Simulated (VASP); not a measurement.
TiRu (space group Pm-3m): computed properties

Computed with PBE GGA with D3 dispersion (Becke-Johnson damping), VASP's PBE PAW potentials (set 64) (plane waves; VASP 6.6.1).

| Property | Result |
|---|---|
| space group | Pm-3m (221) |
| cell | a = 3.042 Å, b = 3.042 Å, c = 3.042 Å, α = 90.00°, β = 90.00°, γ = 90.00° |
| volume per atom | 14.07 Å^3/atom |
| density | 8.79 g/cm³ |
| optical Γ-point spectrum | 242 (×3) cm⁻¹ |

Space group Pm-3m (No. 221); a = b = c = 3.042 Å, α = β = γ = 90.00°

| atom | site | symmetry | x | y | z |
|---|---|---|---|---|---|
| Ti | 1b | m-3m | 0.5000 | 0.5000 | 0.5000 |
| Ru | 1a | m-3m | 0.0000 | 0.0000 | 0.0000 |

The structure comes from a measured TiRu entry (Pm-3m) of the Crystallography Open Database, whose conditions weren't checked. It was relaxed first. Symmetry was kept, so distortions that lower it aren't found.
